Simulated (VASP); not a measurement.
A convergence study with VASP on Sn (beta): one setting is varied, all else stays as given below, so the limit is that of these other settings. The cell's lengths are 1 % over those of the tabulated start and one atom is moved, so it is off equilibrium.

```xyz
2
Lattice="-2.9442 2.9442 1.6059 2.9442 -2.9442 1.6059 2.9442 2.9442 -1.6059" Properties=species:S:1:pos:R:3 pbc="T T T"
Sn     2.9442     0.0000     0.8030
Sn     0.0606     0.0000     0.0000
```

Method: PBE GGA, VASP's PBE PAW potentials (set 64) (plane waves; VASP). The tightest run used: 1000 eV cut-off, 14×14×14 Γ-centred mesh, first-order Methfessel-Paxton smearing of 0.10 eV, potentials Sn_d.

Task: The settings run are ENCUT = 150; ENCUT = 200; ENCUT = 250; ENCUT = 300; ENCUT = 350; ENCUT = 400; ENCUT = 450; ENCUT = 500; ENCUT = 550; ENCUT = 600; ENCUT = 650; ENCUT = 700; ENCUT = 750; ENCUT = 800; ENCUT = 850; ENCUT = 1000. From which on does the stress (every component) stay within 0.2 GPa of the tightest run?

Result: From ENCUT = 400 on: it is off by 0.08 there and by no more than 0.2 in any finer run, while ENCUT = 350 is off by 0.43.
| setting | E (eV/atom) | pressure (GPa) | largest force (eV/Å) | plane waves | difference judged (GPa) |
|---|---|---|---|---|---|
| ENCUT = 150 | 0.0792 | -235.92 | 0.049 | 245 | 237.54 |
| ENCUT = 200 | -3.6902 | -17.32 | 0.199 | 378 | 18.42 |
| ENCUT = 250 | -3.7983 | 0.81 | 0.206 | 510 | 0.24 |
| ENCUT = 300 | -3.7977 | 0.60 | 0.205 | 673 | 0.46 |
| ENCUT = 350 | -3.7967 | 0.62 | 0.206 | 841 | 0.43 |
| ENCUT = 400 | -3.7980 | 0.98 | 0.206 | 1037 | 0.08 |
| ENCUT = 450 | -3.7982 | 1.05 | 0.206 | 1226 | 0.00 |
| ENCUT = 500 | -3.7980 | 1.00 | 0.206 | 1438 | 0.05 |
| ENCUT = 550 | -3.7979 | 1.01 | 0.206 | 1660 | 0.05 |
| ENCUT = 600 | -3.7980 | 1.04 | 0.206 | 1900 | 0.01 |
| ENCUT = 650 | -3.7980 | 1.05 | 0.206 | 2127 | 0.00 |
| ENCUT = 700 | -3.7980 | 1.05 | 0.206 | 2375 | 0.00 |
| ENCUT = 750 | -3.7980 | 1.04 | 0.206 | 2627 | 0.01 |
| ENCUT = 800 | -3.7980 | 1.05 | 0.206 | 2907 | 0.01 |
| ENCUT = 850 | -3.7980 | 1.05 | 0.206 | 3159 | 0.00 |
| ENCUT = 1000 | -3.7979 | 1.05 | 0.206 | 4033 | 0.00 |

Left out are rungs that failed or repeat a setting and relaxations that didn't move; long series are thinned to 24 rows.

The compound is Sn in the beta structure. The cell was not relaxed at this level.
